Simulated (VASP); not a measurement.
Consider the following.

```
SrSe
1.0
    0.00000     3.40200     3.40200
    3.40200     0.00000     3.40200
    3.40200     3.40200     0.00000
Sr Se
1 1
Direct
  0.00000   0.00000   0.00000
  0.50000   0.50000   0.50000
```

These are PBEsol GGA, VASP's PBE PAW potentials (set 64) (plane waves; VASP) values and carry that method's errors. Run with 400 eV cut-off, 6×6×6 Γ-centred mesh, Gaussian smearing of 0.050 eV, potentials Sr_sv Se.

Energy and stress use the plane-wave basis of the starting cell.

Problem. The ions, cell shape and volume are relaxed. Which structure does the run end with?

Solution. 
```
SrSe
1.0
    0.00000     3.10363     3.10363
    3.10363     0.00000     3.10363
    3.10363     3.10363     0.00000
Sr Se
1 1
Direct
  0.00000   0.00000   0.00000
  0.50000   0.50000   0.50000
```
Space group Fm-3m (225), at a tolerance of 0.03 Å.

Problem. How do energy and volume change from the first to the last step?

Solution. The energy (σ→0) changes by -262.8 meV/atom and the volume by -24.1 %, in 3 ionic steps.

The structure was generated: SrSe was put into the rock salt type (Fm-3m), which need not be its known phase. This run relaxes it. Symmetry was kept, so distortions that lower it aren't found.
